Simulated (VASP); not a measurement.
Calculation: PBE GGA, VASP's PBE PAW potentials (set 64) (plane waves; VASP).

VASP ran on this input.

### INCAR
```
SYSTEM = Au
PREC = Accurate
ENCUT = 400
EDIFF = 1E-6
NELM = 100
ALGO = Normal
LREAL = .FALSE.
LASPH = .TRUE.
ISMEAR = 0
SIGMA = 0.05
GGA = PE
LMAXMIX = 6
LWAVE = .FALSE.
LCHARG = .FALSE.
ISIF = 2
NELECT = 11.02
```

KPOINTS:
```
K-points
0
gamma
 14 14 14
```

**POSCAR**
```
Au
1
    0.0000000000     2.0117210000     2.0214100000
    2.0709820000     0.0000000000     2.0214100000
    2.0709820000     2.0117210000     0.0000000000
Au
1
Direct
  0.0000000000   0.0000000000   0.0000000000
```

POTCAR, in this order: Au (PBE.64 set). Program: vasp_std.

Output

OSZICAR:
```
       N       E                     dE             d eps       ncg     rms          rms(c)
DAV:   1     0.309626399770E+02    0.30963E+02   -0.50290E+03  9392   0.867E+02
DAV:   2    -0.300456343495E+01   -0.33967E+02   -0.31559E+02  8022   0.169E+02
DAV:   3    -0.324260997657E+01   -0.23805E+00   -0.23782E+00  8908   0.147E+01
DAV:   4    -0.324322164787E+01   -0.61167E-03   -0.61166E-03  8563   0.781E-01
DAV:   5    -0.324322538856E+01   -0.37407E-05   -0.37415E-05  8450   0.582E-02    0.985E+00
DAV:   6    -0.301345860633E+01    0.22977E+00   -0.70434E-01  7838   0.834E+00    0.620E+00
DAV:   7    -0.299197945949E+01    0.21479E-01   -0.90507E-02  8240   0.295E+00    0.273E+00
DAV:   8    -0.298958916641E+01    0.23903E-02   -0.29482E-03  8118   0.559E-01    0.248E-01
DAV:   9    -0.298957539191E+01    0.13774E-04   -0.21421E-05  8403   0.505E-02    0.230E-02
DAV:  10    -0.298958089386E+01   -0.55019E-05   -0.26005E-06  8359   0.194E-02    0.303E-03
DAV:  11    -0.298958093193E+01   -0.38075E-07   -0.39861E-08  4023   0.199E-03
   1 F= -.29895809E+01 E0= -.29893767E+01  d E =-.408385E-03
```

OUTCAR:
```
------------------------ aborting loop because EDIFF is reached ----------------------------------------
  FORCE on cell =-STRESS in cart. coord.  units (eV):
  Direction    XX          YY          ZZ          XY          YZ          ZX
  --------------------------------------------------------------------------------------
  Total        1.4177594      1.5097512      1.4989375      0.0000000      0.0000000      0.0000000
  in kB      134.8604619    143.6109319    142.5822999      0.0000000      0.0000000      0.0000000
  external PRESSURE =     140.3512312 kB  Pullay stress =       0.0000000 kB
  volume of cell :       16.84
      direct lattice vectors                 reciprocal lattice vectors
     0.000000000  2.011721000  2.021410000    -0.241431360  0.248543411  0.247352096
     2.070982000  0.000000000  2.021410000     0.241431360 -0.248543411  0.247352096
     2.070982000  2.011721000  0.000000000     0.241431360  0.248543411 -0.247352096
 POSITION                                       TOTAL-FORCE (eV/Angst)
 -----------------------------------------------------------------------------------
      0.00000      0.00000      0.00000        -0.000000      0.000000      0.000000
 -----------------------------------------------------------------------------------
    total drift:                                0.000000     -0.000000     -0.000000
  FREE ENERGIE OF THE ION-ELECTRON SYSTEM (eV)
  ---------------------------------------------------
  free  energy   TOTEN  =        -2.9895809319 eV

  energy  without entropy=       -2.9891725473  energy(sigma->0) =       -2.98937674
```
(Selected blocks of OUTCAR.)

OUTCAR:
```
 val. band max:        9.7032916189   @ k =   0.5000   0.1429   0.2857

 cond. band min:       9.7065284876   @ k =   0.2143   0.5000   0.0714


 Fermi energy:         9.7033106128

 k-point     1 :       0.0000    0.0000    0.0000
  band No.  band energies     occupation
      1      -0.3211      2.00000
      2       4.7565      2.00000
      3       4.9827      2.00000
      4       5.0245      2.00000
      5       6.3289      2.00000
      6       6.5988      2.00000
      7      24.1724      0.00000
      8      27.9214      0.00000
      9      28.3456      0.00000

 k-point     2 :       0.0714    0.0000    0.0000
  band No.  band energies     occupation
      1      -0.1414      2.00000
      2       4.7701      2.00000
      3       4.9874      2.00000
      4       5.0701      2.00000
      5       6.3076      2.00000
      6       6.5648      2.00000
      7      24.3851      0.00000
      8      27.1176      0.00000
      9      28.3072      0.00000

 k-point     3 :       0.1429    0.0000    0.0000
  band No.  band energies     occupation
      1       0.3723      2.00000
      2       4.7079      2.00000
      3       5.0594      2.00000
      4       5.2134      2.00000
      5       6.2956      2.00000
      6       6.5071      2.00000
      7      24.5464      0.00000
      8      25.3389      0.00000
      9      28.8848      0.00000

 k-point     4 :       0.2143    0.0000    0.0000
  band No.  band energies     occupation
      1       1.1154      2.00000
      2       4.6760      2.00000
      3       5.1171      2.00000
      4       5.3186      2.00000
      5       6.4368      2.00000
      6       6.5608      2.00000
      7      22.2840      0.00000
      8      25.3797      0.00000
      9      29.5634      0.00000

 k-point     5 :       0.2857   -0.0000    0.0000
  band No.  band energies     occupation
      1       1.8197      2.00000
      2       5.0249      2.00000
      3       5.0432      2.00000
...
```

The cell is charged, with a uniform compensating background. Unless said otherwise, spin-orbit coupling is left out, though it shifts the bands of the heavy elements here.

The compound is Au in the fcc structure. The cell was not relaxed at this level, and its lattice is strained from cubic fcc to face-centred orthorhombic. The run is one of a series of settings (ISMEAR = 0, NELECT = 11.02, SIGMA = 0.05 against the base run), some of them coarse on purpose.
